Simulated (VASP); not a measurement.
# LiPbF3 (I4/mmm) in VASP: single point with PBE+D3(BJ)

Aim: the single point of LiPbF3 with PBE+D3(BJ).

Program: VASP 6.6.1. These are calculated values, not measurements. Logs are shortened: lines on timing, memory, paths and dates and some standing lists are left out, and cuts for length are marked.

## Step 1: The cell of the first run

The structure is tetragonal, space group I4/mmm (No. 139). The conventional cell has a = 6.888 Å, b = 6.888 Å, c = 9.741 Å, α = 90.00°, β = 90.00°, γ = 90.00°. Li (site symmetry 4mm) has 12 F at 3.37 to 3.52 Å and 8 Pb at 4.17 to 4.26 Å within 4.4 Å. Within 3.2 Å of Pb (site symmetry mmm) lie 6 F at 2.44 Å. F (site symmetry m2m) has 2 Pb at 2.44 Å within 3.2 Å. Within 3.2 Å of F (site symmetry -4m2) lie 2 Pb at 2.44 Å.

## Step 2: Single point, PBE+D3(BJ) (atoms displaced along a vibrational mode)

Contents of INCAR:

```
  PREC = Accurate
  ENCUT = 520
  EDIFF = 1E-6
  ISMEAR = 0
  SIGMA = 0.02
  LREAL = False
  LASPH = True
  NELM = 60
  ALGO = Normal
  ISIF = 2
  LWAVE = False
  LCHARG = False
  GGA = PE
  IVDW = 12
  NBANDS = 49
```

Contents of KPOINTS:

```
regular mesh
0
Gamma
  6 6 6
```

Contents of POSCAR:

```
LiPbF3
1.0
    4.8706666162      4.8706666162      0.0000000000
    4.8706666162      0.0000000000      4.8706666162
    4.8706666162      0.0000000000     -4.8706666162
Li Pb F
2 2 6
Direct
   -0.0164248565      0.5082124282      0.5082124282
    0.0164248565     -0.0082124282      0.9917875718
    0.5000000000      0.2500000000      0.7500000000
    0.5000000000      0.7500000000      0.2500000000
    0.5000000000     -0.0021613768      0.5021613768
    0.5000000000      0.5021613768     -0.0021613768
    0.0000000000      0.0000000000      0.5000000000
    0.0000000000      0.5000000000      0.0000000000
    0.5000000000     -0.0021613768      0.9978386232
    0.5000000000      0.5021613768      0.5021613768
```

Potentials or basis: VASP PAW PBE potentials, release 64 (Li_sv, Pb_d, F).

Launch:

```
$ cat potpaw_PBE.64/Li_sv/POTCAR potpaw_PBE.64/Pb_d/POTCAR potpaw_PBE.64/F/POTCAR > POTCAR
$ mpirun -np 1 vasp_std > vasp.out
```

OUTCAR:

```text
PREC = Accurate
   ENCUT = 520
   EDIFF = 1E-6
   ISMEAR = 0
   LREAL = False
   LASPH = True
   NELM = 60
   ISIF = 2
   GGA = PE
   IVDW = 12
 IVDW          = 12

 ion  position               nearest neighbor table
   1  0.984  0.508  0.508-
   2  0.016  0.992  0.992-
   3  0.500  0.250  0.750-   7 2.44   8 2.44   5 2.44   9 2.44  10 2.44   6 2.44
   4  0.500  0.750  0.250-   8 2.44   7 2.44   5 2.44   9 2.44  10 2.44   6 2.44
   5  0.500  0.998  0.502-   3 2.44   4 2.44
   6  0.500  0.502  0.998-   3 2.44   4 2.44
   7  0.000  0.000  0.500-   4 2.44   3 2.44
   8  0.000  0.500  0.000-   3 2.44   4 2.44
   9  0.500  0.998  0.998-   3 2.44   4 2.44
  10  0.500  0.502  0.502-   3 2.44   4 2.44

  LATTYP: Found a face centered cubic cell.
 ALAT       =     9.7413332324

  Lattice vectors:

 A1 = (   4.8706666162,   4.8706666162,   0.0000000000)
 A2 = (   4.8706666162,   0.0000000000,  -4.8706666162)
 A3 = (   0.0000000000,   4.8706666162,  -4.8706666162)

Analysis of symmetry for initial positions (statically):
=====================================================================
 Subroutine PRICEL returns:
 Original cell was already a primitive cell.

 Routine SETGRP: Setting up the symmetry group for a
 face centered cubic supercell.

 Subroutine GETGRP returns: Found 16 space group operations
 (whereof  8 operations were pure point group operations)
 out of a pool of 48 trial point group operations.

The static configuration has the point symmetry C_4v.
 The point group associated with its full space group is D_4h.

Analysis of symmetry for dynamics (positions and initial velocities):
=====================================================================
 Subroutine PRICEL returns:
 Original cell was already a primitive cell.

 Routine SETGRP: Setting up the symmetry group for a
 face centered cubic supercell.

 Subroutine GETGRP returns: Found 16 space group operations
 (whereof  8 operations were pure point group operations)
 out of a pool of 48 trial point group operations.

The dynamic configuration has the point symmetry C_4v.
 The point group associated with its full space group is D_4h.

 Subroutine INISYM returns: Found 16 space group operations
 (whereof  8 operations are pure point group operations),
[... 116 lines left out ...]
   IBRION =     -1    ionic relax: 0-MD 1-quasi-New 2-CG
   NFREE  =      0    steps in history (QN), initial steepest desc. (CG)
   ISIF   =      2    stress and relaxation
   ISYM   =      2    0-nonsym 1-usesym 2-fastsym
   POTIM  = 0.5000    time-step for ionic-motion
   TEBEG  =    0.0;   TEEND  =   0.0 temperature during run
   PSTRESS=    0.0 pullay stress
   NELECT =      76.0000    total number of electrons
   NUPDOWN=      -1.0000    fix difference up-down
   EMIN   =  10.00;   EMAX   =-10.00  energy-range for DOS
   EFERMI =   0.00;   METHOD = LEGACY
   ISMEAR =     0;   SIGMA  =   0.02  broadening in eV -4-tet -1-fermi 0-gaus
   EFERMI_NEDOS =   21; number of points for ismear=-14 and -15
   IALGO  =     38    algorithm
   IMIX   =      4    mixing-type and parameters
     AMIX     =   0.40;   BMIX     =  1.00
     AMIX_MAG =   1.60;   BMIX_MAG =  1.00
  volume/ion in A,a.u.               =      23.11       155.95
  Fermi-wavevector in a.u.,A,eV,Ry     =   1.130007  2.135403 17.373480  1.276915
  Thomas-Fermi vector in A             =   2.266702
   LORBIT       =      0    0 simple, 1 ext, 2 COOP (PROOUT), +10 PAW based schemes
   GGA     = PE    functional components
   LHFCALC =     F    Hartree Fock is set to
   AEXX    =    0.0000 exact exchange contribution
   IVDW    =    12    specifies the selected vdW correction
   LEPSILON=     F    determine dielectric tensor
   LRPA    =     F    only Hartree local field effects (RPA)
 non-spin polarized calculation
 Gauss-broadening in eV      SIGMA  =   0.02
  energy-cutoff  :      520.00
  volume of cell :      231.10
 maximum number of plane-waves:      6253
 NGX is ok and might be reduce to    54
   NGX = 25   NGY = 25   NGZ = 25

 number of electron      75.9999972 magnetization

 Free energy of the ion-electron system (eV)
  ---------------------------------------------------
  ext. energy  EPLUGINS =         0.00000000
  ---------------------------------------------------
  free energy    TOTEN  =       -42.83252708 eV

  energy without entropy =      -42.83252708  energy(sigma->0) =      -42.83252708

 E-fermi :   0.8924     XC(G=0):  -7.0205

 val. band max:        0.7035766962   @ k =   0.0000   0.0000   0.0000
 cond. band min:       2.8581567349   @ k =   0.0000   0.0000   0.0000
 fundamental gap:      2.1545800387
 Fermi energy:         0.8923686479

 k-point     1 :       0.0000    0.0000    0.0000
  band No.  band energies     occupation
      1     -48.4095      2.00000
      2     -48.4095      2.00000
      3     -21.5214      2.00000
      4     -21.3972      2.00000
      5     -21.3943      2.00000
      6     -21.3580      2.00000
[... 1237 lines left out ...]
     48       6.6149      0.00000
     49       6.9619      0.00000

 [... further k-points ...]

------------------------ aborting loop because EDIFF is reached ----------------------------------------

 Edisp (eV)   -1.54308

 E8    (eV) :    -0.6472

  FORCE on cell =-STRESS in cart. coord.  units (eV):
  Direction    XX          YY          ZZ          XY          YZ          ZX
  --------------------------------------------------------------------------------------
  -------------------------------------------------------------------------------------
  Total      -0.15919    -0.16079    -0.15919     0.00000    -0.00000     0.00000
  in kB      -1.10366    -1.11472    -1.10366     0.00000    -0.00000     0.00000
  external pressure =       -1.11 kB  Pullay stress =        0.00 kB

 VOLUME and BASIS-vectors are now :
 -----------------------------------------------------------------------------
  energy-cutoff  :      520.00
  volume of cell :      231.10
      direct lattice vectors                 reciprocal lattice vectors
     4.870666616  4.870666616  0.000000000     0.000000000  0.205310706  0.000000000
     4.870666616  0.000000000  4.870666616     0.102655353 -0.102655353  0.102655353
     4.870666616  0.000000000 -4.870666616     0.102655353 -0.102655353 -0.102655353

 POSITION                                       TOTAL-FORCE (eV/Angst)
 -----------------------------------------------------------------------------------
      9.74133      4.79067      0.00000         0.000000      0.046388      0.000000
      9.74133      0.08000      0.00000         0.000000     -0.046388      0.000000
      7.30600      2.43533     -2.43533         0.000000      0.000000      0.000000
      7.30600      2.43533      2.43533         0.000000      0.000000      0.000000
      9.74133      2.43533      2.41428         0.000000      0.000000     -0.032696
      9.74133      2.43533     -2.41428         0.000000      0.000000      0.032696
      2.43533      0.00000     -2.43533         0.000000      0.000000      0.000000
      2.43533      0.00000      2.43533         0.000000      0.000000      0.000000
     12.15561      2.43533      0.00000        -0.032696      0.000000      0.000000
      7.32705      2.43533      0.00000         0.032696      0.000000      0.000000
 -----------------------------------------------------------------------------------
    total drift:                                0.000003      0.000002      0.000000

  FREE ENERGIE OF THE ION-ELECTRON SYSTEM (eV)
  ---------------------------------------------------
  free  energy   TOTEN  =       -44.3756099948 eV

  energy  without entropy=      -44.3756099948  energy(sigma->0) =      -44.37560999
```

Run time: 4.9 min. Hardware: 1 thread of Intel Xeon 6975P-C (Granite Rapids), shared host; peak memory 0.55 GiB.

What came out:

* Free energy: -44.3756 eV
* Largest force: 0.046 eV/Å
* Band gap on the k mesh: 2.15 eV
* Dispersion energy per atom: -0.154 eV

Forces on the atoms (eV/Å):
```
Li   0.000  0.046  0.000
Li   0.000 -0.046  0.000
Pb   0.000  0.000  0.000
Pb   0.000  0.000  0.000
F    0.000  0.000 -0.033
F    0.000  0.000  0.033
F    0.000  0.000  0.000
F    0.000  0.000  0.000
F   -0.033  0.000  0.000
F    0.033  0.000  0.000
```

Levels at points of the mesh, in eV from the valence-band top:
```csv
k point,band 34,band 35,band 36,band 37,band 38,band 39,band 40,band 41,band 42,band 43
"(0.00, 0.00, 0.00)",-3.34,-3.09,-3.08,-3.08,0.00,2.15,3.45,3.45,3.45,3.88
"(0.50, 0.00, 0.00)",-3.36,-3.36,-3.09,-1.91,-0.88,2.34,3.02,3.02,3.69,4.15
"(0.50, 0.50, 0.50)",-3.36,-3.36,-3.09,-1.92,-0.88,2.34,3.02,3.02,3.69,4.15
"(0.00, 0.50, 0.00)",-3.25,-3.22,-3.21,-2.03,-2.00,2.82,2.82,4.27,4.29,4.30
```

Caveat: the cell differs from its parent crystal (atoms displaced along a vibrational mode); the cutoff is under 1.25 times the usual one of these potentials, so pressure, stress and relaxed cells hold a basis-set (Pulay) error; spin-orbit coupling is left out, which moves the levels of the heavy elements. A k mesh can miss the band edges.
